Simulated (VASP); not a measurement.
Data:

```xyz
6
Lattice="0.0000 3.2460 3.2460 3.2460 0.0000 3.2460 3.2460 3.2460 0.0000" Properties=species:S:1:pos:R:3 pbc="T T T"
Zr     0.0000     0.0000     0.0000
Ni     1.6230     1.6230     1.6230
Ni     4.0476     4.0476     4.0476
Ni     4.0476     2.4445     2.4445
Ni     2.4445     2.4445     4.0476
Ni     2.4445     4.0476     2.4445
```

Level of theory: PBEsol GGA, VASP's PBE PAW potentials (set 64) (plane waves; VASP). Settings: 300 eV cut-off, 6×6×6 Γ-centred mesh, Gaussian smearing of 0.27 eV, potentials Zr_sv Ni.

At this cut-off the stress carries a Pulay error, which pulls relaxed volumes low. Energy and stress use the plane-wave basis of the starting cell. The run has a spin-polarised start.

Task: The ions, cell shape and volume are relaxed. What does this cell relax into?

Result: 
```xyz
6
Lattice="0.0000 3.3001 3.3001 3.3001 0.0000 3.3001 3.3001 3.3001 0.0000" Properties=species:S:1:pos:R:3 pbc="T T T"
Zr     0.0000     0.0000     0.0000
Ni     1.6500     1.6500     1.6500
Ni     4.1186     4.1186     4.1186
Ni     4.1186     2.4816     2.4816
Ni     2.4816     2.4816     4.1186
Ni     2.4816     4.1186     2.4816
```
Space group F-43m (216), at a tolerance of 0.03 Å. The cell ends with 0.00 μB, on the sites 0.00 0.00 0.00 0.00 0.00 0.00 μB.

Task: How do energy and volume change from the first to the last step?

Result: The energy (σ→0) changes by -21.2 meV/atom and the volume by +5.1 %, in 7 ionic steps.

The structure comes from a computed database's ZrNi5 entry (F-43m); how it stands against other phases isn't given here. Its cell was rescaled before this run, so the changes in energy and volume depend on that starting size and don't measure the database cell's misfit. Symmetry was kept, so distortions that lower it aren't found. The run is one of a series of settings (EDIFFG = -0.01, IBRION = 2, ISIF = 3, NSW = 50 against the base run), some of them coarse on purpose.
